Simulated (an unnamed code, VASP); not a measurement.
# SbP (buckled honeycomb sheet of PSb) in two plane-wave programs, part 2 of 2

Aim: how closely do two programs agree when they are given the same cell, functional and k mesh? Of the first pair: The structure shown is the start of the unnamed-code relaxation below; VASP solves that cell, so the two are compared at the walk's first step.

VASP 6.6.1 and the unnamed code.

So far. Step 4 (Side by side): The forces differ by 60 meV/Å r.m.s., which is 6.4 % of the r.m.s. force of 0.947 eV/Å (both taken over all components). Where the cell holds vacuum, a pressure given here is an average over it and none of the material. Step 5 (unnamed code: relaxation, PBE): This is the run of step 2 again, met here at its other cell.

## 7. Side by side

What differs besides the data sets and the points named for the pairs above, as far as they apply: the data sets hold 20 valence electrons in the unnamed code (on its default PAW (the set named soft_2) files) and 10 in VASP; the cutoff is 420 eV in the unnamed code and 500 eV in VASP; the unnamed code's pressure holds a Pulay correction, VASP's none. Total energies have different zeros and are not compared.

Both answers:

```csv
quantity,unnamed code,VASP,difference
pressure (GPa),0.04,0.06,-0.02
gap on the k mesh (eV),1.767,1.775,-0.008
```

Forces (eV/Å; atoms numbered as in POSCAR):

```csv
atom,"unnamed code x, y, z","VASP x, y, z"
P1,"0.000, 0.000, 0.034","0.000, 0.000, 0.083"
Sb2,"0.000, 0.000, -0.034","0.000, 0.000, -0.083"
```

The forces differ by 29 meV/Å r.m.s., which is 59.6 % of the r.m.s. force of 0.048 eV/Å (both taken over all components). A gap on the mesh is an upper bound, since the band edges may lie between its points. Where the cell holds vacuum, a pressure given here is an average over it and none of the material.

## 8. The unnamed code: relaxation, PBE

The two programs are compared at the cell with which this relaxation starts, whose forces are those of its first step.

The structure compared here is the start of the unnamed-code relaxation; VASP solves that cell, so the two are compared at the walk's first step.

File input.yaml:

```yaml
crystal:
  lattice:
    - [3.7389601562, 3.081e-07, 0.0]
    - [-1.8694803449, 3.238034325, 0.0]
    - [0.0, 0.0, 14.4]
  atoms:
    - { symbol: P, position: [0.3333333333, 0.6666666667, 0.5495547632] }
    - { symbol: Sb, position: [0.6666666667, 0.3333333333, 0.4504452368] }
kpoints:
  mp_grid: { grid: [7, 7, 1] }
scf:
  occupations: { method: fermi_dirac, width: 0.05 }
  max_iter: 100
hamiltonian:
  xc: pbe
relax:
  adjacent_minimum: "off"
  f_tol: 0.01
  max_steps: 60
  cell: { fix: [c, alpha, beta] }
```

Started as:

```
$ dft run input.yaml --threads 4 --pin off --max-ram 10240MiB --backend cpu --events-out ev --progress --plain --runs-dir out
```

Numbers of over 12 decimals in the logs are rounded to 6 here.

The log of the run:

```text
[...]
Crystal: 2 atoms, lattice volume = 174.339 Å³
Basis set: ecut = 420 eV, 3421 PW (Γ), exchange–correlation on 50×50×200 points (8 copies of the dense FFT grid, shifted against one another)
Bands: 14, of which v1, the nominal top of the filled ones, is band 10 counted from 1 (9 counted from 0)
Symmetry: 6 space group operations
[...]
k-points: 8 of 49 (time reversal used)
[...]
-0.000000      -0.000949       0.000000
        0.000000       0.000000      -0.002909
  P = ⅓ Tr σ = -0.0016 GPa (-0.016 kbar)
--- Relaxed structure (3 steps of the walk, 2 accepted, 1 SCFs on fresh bases) ---
[...]
cell:  # Å, volume = 174.1916 Å³
    - [3.737379, 3.079567330572435e-7, 0]
    - [-1.868690, 3.236665, 0]
    - [0, 0, 14.4]
  atoms:
    - { symbol: P, position: [0.333333, 0.666667, 0.549707] }
    - { symbol: Sb, position: [0.666667, 0.333333, 0.450293] }
[key lines of the parts left out:]
SCF converged after 6 iterations
Free energy (F): -7239.889444 eV
Fermi energy:    -0.875501 eV
```

Run time: 2.1 s. Hardware: 4 threads of Arm Neoverse V2, shared host; peak memory 0.38 GiB.

## 9. VASP: single point, PBE, start cell, pair 3

The same cell, functional, mesh and smearing now go to VASP, with its own data sets.

File INCAR:

```
SYSTEM = SbP
PREC = Accurate
ENCUT = 400
EDIFF = 1E-06
NELM = 120
ISMEAR = -1
SIGMA = 0.05
LREAL = .FALSE.
ALGO = Normal
GGA = PE
NBANDS = 11
LORBIT = 11
LWAVE = .FALSE.
LCHARG = .FALSE.
ISIF = 2
LASPH = .TRUE.
GGA_COMPAT = .FALSE.
EFERMI = MIDGAP
```

File POSCAR:

```
SbP
1.0
    3.7389600000      0.0000000000      0.0000000000
   -1.8694800000      3.2380340000      0.0000000000
    0.0000000000      0.0000000000     14.4000000000
P Sb
1 1
Direct
    0.3333334363      0.6666668726      0.5495547917
    0.6666667181      0.3333334363      0.4504452083
```

File KPOINTS:

```
Automatic mesh
0
Gamma
7 7 1
0 0 0
```

PAW data sets: P and Sb (PBE family, release 64).

Started as:

```
$ mpirun -np 1 vasp_std
```

The log of the run:

```text
[... set-up lines as in an earlier step ...]
 entering main loop
       N       E                     dE             d eps       ncg     rms          rms(c)
DAV:   1     0.494525426736E+02    0.49453E+02   -0.25725E+03   176   0.496E+02
DAV:   2    -0.449820926915E+01   -0.53951E+02   -0.50493E+02   243   0.997E+01
DAV:   3    -0.935769092260E+01   -0.48595E+01   -0.48198E+01   239   0.358E+01
DAV:   4    -0.946848242487E+01   -0.11079E+00   -0.11072E+00   213   0.616E+00
[...]
DAV:  18    -0.922793345547E+01   -0.15257E-05   -0.52125E-08   201   0.103E-03    0.833E-04
DAV:  19    -0.922793512172E+01   -0.16663E-05   -0.21088E-07   191   0.115E-03    0.350E-04
DAV:  20    -0.922793543841E+01   -0.31669E-06   -0.24930E-08   160   0.494E-04
   1 F= -.92279354E+01 E0= -.92279354E+01  d E =-.501391E-08
```

From OUTCAR (step 9):

```text
  Total        0.0089931      0.0089931      0.1267743      0.0000000      0.0000000      0.0000000
  in kB        0.0826467      0.0826467      1.1650572      0.0000000      0.0000000      0.0000000
  external PRESSURE =       0.4434502 kB  Pullay stress =       0.0000000 kB

 POSITION                                       TOTAL-FORCE (eV/Angst)
 -----------------------------------------------------------------------------------
      0.00000      2.15869      7.91359        -0.000000      0.000000      0.093662
      1.86948      1.07935      6.48641         0.000000     -0.000000     -0.093662
 -----------------------------------------------------------------------------------
    total drift:                                0.000000     -0.000221     -0.000139

  FREE ENERGIE OF THE ION-ELECTRON SYSTEM (eV)
  ---------------------------------------------------
  free  energy   TOTEN  =        -9.2279354384 eV

  energy  without entropy=       -9.2279354334  energy(sigma->0) =       -9.22793544

[... 3 further parts left out ...]
[key lines of the parts left out:]
E-fermi :  -1.4937
```

## 10. Comparison

What differs besides the data sets and the points named for the pairs above, as far as they apply: the data sets hold 20 valence electrons in the unnamed code (on its default PAW (the set named soft_2) files) and 10 in VASP. Total energies have different zeros and are not compared.

Forces (eV/Å; atoms numbered as in POSCAR):

```csv
atom,"unnamed code x, y, z","VASP x, y, z"
P1,"0.000, 0.000, 0.044","0.000, 0.000, 0.094"
Sb2,"0.000, 0.000, -0.044","0.000, 0.000, -0.094"
```

The forces differ by 29 meV/Å r.m.s., which is 53.2 % of the r.m.s. force of 0.054 eV/Å (both taken over all components). Where the cell holds vacuum, a pressure given here is an average over it and none of the material.

## 11. What came out

```
r.m.s. force difference (single point, PBE, start cell, pair 1)           : 6.4 % of the r.m.s. force
r.m.s. force difference (single point, PBE, cell relaxed in part, pair 2) : 29 meV/Å
r.m.s. force difference (single point, PBE, start cell, pair 3)           : 29 meV/Å
```

What this shows: The r.m.s. force difference is 29 meV/Å (single point, PBE, start cell, pair 3), beyond the 12 meV/Å picked in this series as the mark of a large difference. The data sets hold unlike numbers of valence electrons (20 in the unnamed code and 10 in VASP), so part of the differences may come from the potentials. What causes the difference of the single point, PBE, start cell, pair 1 pair stays open here. What causes the difference of the single point, PBE, cell relaxed in part, pair 2 pair stays open here. What causes the difference of the single point, PBE, start cell, pair 3 pair stays open here. 1 further pair of this series is not shown here. How closely two codes agree says nothing of how well the functional describes the real material.

[Lines on the potential files, build, host, timing and source positions are cut from VASP's logs without a mark.]

[Logs are printed without paths, hosts, clocks, repeated set-up lines and the standing remarks that a program may print on its own settings, such as how far it seeks lower states.]

[Hosts, paths, dates, database ids (printed as entryN), source tags and the programs' standing remarks are cut or masked in the printed files.]

[VASP runs that did not converge can be left out without a line of their own.]
